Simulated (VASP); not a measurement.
Input:

```yaml
crystal:
  lattice:
    - [0.00000, 3.24346, 3.24346]
    - [3.24346, 0.00000, 3.24346]
    - [3.24346, 3.24346, 0.00000]
  atoms:
    - { symbol: Na, position: [0.25000, 0.25000, 0.25000] }
    - { symbol: Na, position: [0.75000, 0.75000, 0.75000] }
    - { symbol: S, position: [0.00000, 0.00000, 0.00000] }
```

These are SCAN meta-GGA, VASP's PBE PAW potentials (set 64) (plane waves; VASP) values and carry that method's errors. Run with 520 eV cut-off, 7×7×7 Γ-centred mesh, tetrahedra with Blöchl corrections, potentials Na_pv S.

The job: Na₂S (antifluorite), 3 atoms, SCAN, static run, 520 eV, 7×7×7 Γ-centred mesh, plus bands along a high-symmetry path (six segments of 10 k-points each) in the same run. Roughly how much core time does it take on a busy server core?

About 9 core-minutes (one run on a shared machine, a rough figure). It had 20 irreducible k-points on the mesh, 14 bands, up to 1862 plane waves and 31 electronic steps.

The compound is Na2S in the antifluorite structure. It was relaxed first.
